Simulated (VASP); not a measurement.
```
CELL_PARAMETERS angstrom
      9.17585    -4.80660     0.00041
      9.17585     4.80660     0.00041
      6.65764     0.00000     7.93570
ATOMIC_POSITIONS crystal
  Al 0.17600 0.17600 0.17600
  Al 0.07400 0.07400 0.07400
  Al 0.32271 0.32575 0.32084
  Al 0.42600 0.42600 0.92600
  Al 0.17600 0.17600 0.67600
  Al 0.07400 0.07400 0.57400
  Al 0.32400 0.32400 0.82400
  Al 0.42600 0.92600 0.42600
  Al 0.17600 0.67600 0.17600
  Al 0.07400 0.57400 0.07400
  Al 0.32400 0.82400 0.32400
  Al 0.42600 0.92600 0.92600
  Al 0.17600 0.67600 0.67600
  Al 0.08027 0.57589 0.56881
  Al 0.32400 0.82400 0.82400
  Al 0.92600 0.42600 0.42600
  Al 0.67600 0.17600 0.17600
  Al 0.57400 0.07400 0.07400
  Al 0.82400 0.32400 0.32400
  Al 0.92600 0.42600 0.92600
  Al 0.67600 0.17600 0.67600
  Al 0.57509 0.07017 0.57406
  Al 0.82400 0.32400 0.82400
  Al 0.92600 0.92600 0.42600
  Al 0.67600 0.67600 0.17600
  Al 0.57516 0.56983 0.07693
  Al 0.82400 0.82400 0.32400
  Al 0.92600 0.92600 0.92600
  Al 0.67600 0.67600 0.67600
  Al 0.57400 0.57400 0.57400
  Al 0.82400 0.82400 0.82400
  O  0.22200 0.02800 0.37500
  O  0.02800 0.37500 0.22200
  O  0.27800 0.47200 0.12500
  O  0.12500 0.27800 0.47200
  O  0.47200 0.12500 0.27800
  O  0.37500 0.22200 0.02800
  O  0.22200 0.02800 0.87500
  O  0.02800 0.37500 0.72200
  O  0.12500 0.27800 0.97200
  O  0.47200 0.12500 0.77800
  O  0.36928 0.22505 0.53312
  O  0.22041 0.53467 0.37048
  O  0.02800 0.87500 0.22200
  O  0.27800 0.97200 0.12500
  O  0.12500 0.77800 0.47200
  O  0.47483 0.62126 0.27383
  O  0.37500 0.72200 0.02800
  O  0.22200 0.52800 0.87500
  O  0.02800 0.87500 0.72200
  O  0.27800 0.97200 0.62500
  O  0.12500 0.77800 0.97200
  O  0.47200 0.62500 0.77800
  O  0.37500 0.72200 0.52800
  O  0.72200 0.02800 0.37500
  O  0.53182 0.37201 0.21760
  O  0.77800 0.47200 0.12500
  O  0.62680 0.27552 0.47043
  O  0.97200 0.12500 0.27800
  O  0.87500 0.22200 0.02800
  O  0.72200 0.02800 0.87500
  O  0.52800 0.37500 0.72200
  O  0.77800 0.47200 0.62500
  O  0.62500 0.27800 0.97200
  O  0.97200 0.12500 0.77800
  O  0.87500 0.22200 0.52800
  O  0.72200 0.52800 0.37500
  O  0.52800 0.87500 0.22200
  O  0.77800 0.97200 0.12500
  O  0.62500 0.77800 0.47200
  O  0.97200 0.62500 0.27800
  O  0.87500 0.72200 0.02800
  O  0.72200 0.52800 0.87500
  O  0.52800 0.87500 0.72200
  O  0.77800 0.97200 0.62500
  O  0.62500 0.77800 0.97200
  O  0.97200 0.62500 0.77800
  O  0.87500 0.72200 0.52800
```
Cell charge -2.

Computed with PBE GGA, VASP's PBE PAW potentials (set 64) (plane waves; VASP). Settings: PREC = Normal, LREAL = Auto, ISYM = 0, NELECT = 377.0, EDIFF = 1E-5, 400 eV cut-off, 1×1×1 Γ-centred mesh, Gaussian smearing of 0.050 eV, potentials Al O. Starting moments (MAGMOM): 78*0.0385. The cell's moment is fixed (NUPDOWN = 3). This holds the defect in an excited high-spin state, not its ground state: after relaxation the highest filled spin-up level (11.6 eV) lies far above the lowest empty spin-down level (6.0 eV). The structure and energy gain belong to this excited state.

The cell is charged, with a uniform compensating background. The supercell is sampled at Γ alone, which is coarse: total energies, pressure and levels can be off, energies of defects by several tenths of an eV.

Task: The ions are relaxed. Predict the relaxed structure.

Result: 
```
CELL_PARAMETERS angstrom
      9.17585    -4.80660     0.00041
      9.17585     4.80660     0.00041
      6.65764     0.00000     7.93570
ATOMIC_POSITIONS crystal
  Al 0.17611 0.17473 0.17748
  Al 0.07453 0.07318 0.07357
  Al 0.33141 0.33179 0.33163
  Al 0.42497 0.42721 0.92961
  Al 0.17482 0.17609 0.67652
  Al 0.07582 0.07556 0.57226
  Al 0.32444 0.32334 0.82701
  Al 0.42673 0.92935 0.42361
  Al 0.17611 0.67627 0.17564
  Al 0.07358 0.57326 0.07662
  Al 0.32513 0.82066 0.32433
  Al 0.42854 0.92443 0.92425
  Al 0.17234 0.67885 0.68025
  Al 0.07566 0.57501 0.56331
  Al 0.32442 0.82399 0.82408
  Al 0.92827 0.42447 0.42685
  Al 0.67662 0.17486 0.17514
  Al 0.57261 0.07541 0.07432
  Al 0.82303 0.32487 0.32328
  Al 0.92563 0.42752 0.92484
  Al 0.67750 0.17614 0.67486
  Al 0.56451 0.09002 0.56692
  Al 0.82276 0.32554 0.82393
  Al 0.92319 0.92646 0.42713
  Al 0.67604 0.67690 0.17571
  Al 0.56796 0.56346 0.08943
  Al 0.82184 0.82401 0.32481
  Al 0.92608 0.92742 0.92600
  Al 0.67397 0.67790 0.67855
  Al 0.57391 0.57305 0.57330
  Al 0.82487 0.82382 0.82450
  O  0.22205 0.02518 0.37582
  O  0.02839 0.37396 0.22185
  O  0.27581 0.47339 0.12562
  O  0.12581 0.27717 0.47205
  O  0.47180 0.12573 0.27687
  O  0.37372 0.22265 0.02846
  O  0.22048 0.02741 0.87589
  O  0.03256 0.37701 0.71985
  O  0.12478 0.27883 0.97164
  O  0.46915 0.12715 0.77843
  O  0.36926 0.21160 0.53390
  O  0.20949 0.53318 0.37270
  O  0.02736 0.87542 0.22235
  O  0.27880 0.97180 0.12428
  O  0.12841 0.77025 0.47485
  O  0.47796 0.63959 0.26136
  O  0.37557 0.72159 0.02778
  O  0.22150 0.52954 0.87616
  O  0.02748 0.87677 0.72175
  O  0.27748 0.96624 0.62614
  O  0.12431 0.77929 0.97140
  O  0.47180 0.62457 0.77867
  O  0.37432 0.71538 0.52946
  O  0.72143 0.02806 0.37488
  O  0.53328 0.36978 0.20810
  O  0.78002 0.47037 0.12431
  O  0.64173 0.26209 0.47576
  O  0.97403 0.12305 0.27828
  O  0.87700 0.22108 0.02597
  O  0.72150 0.02881 0.87487
  O  0.52562 0.37606 0.72003
  O  0.77841 0.47220 0.62514
  O  0.62694 0.27665 0.96570
  O  0.97198 0.12602 0.77889
  O  0.87733 0.22150 0.53016
  O  0.72201 0.52705 0.37534
  O  0.52948 0.87644 0.22262
  O  0.77912 0.97177 0.12438
  O  0.62308 0.77795 0.47288
  O  0.96658 0.62701 0.27729
  O  0.87589 0.72133 0.02711
  O  0.72239 0.52840 0.87562
  O  0.52761 0.87775 0.72047
  O  0.78045 0.96832 0.62661
  O  0.62754 0.78082 0.96770
  O  0.97644 0.62346 0.77635
  O  0.87280 0.72293 0.52862
```
Cell charge -2. The cell ends with 3.00 μB, on the first 30 sites 0.01 0.01 0.01 0.01 0.01 0.01 0.08 0.01 0.01 0.01 0.01 0.01 0.04 0.02 0.01 0.01 0.01 0.01 0.01 0.01 0.01 0.01 0.01 0.01 0.01 0.01 0.01 0.01 0.01 0.01 μB.

Task: How much energy does the relaxation gain?

Result: The energy (σ→0) changes by -22.3 meV/atom, in 16 ionic steps.

The cell is a supercell with a defect, built from Al2O3 (corundum): vac_Al-vac_O, charge -2.
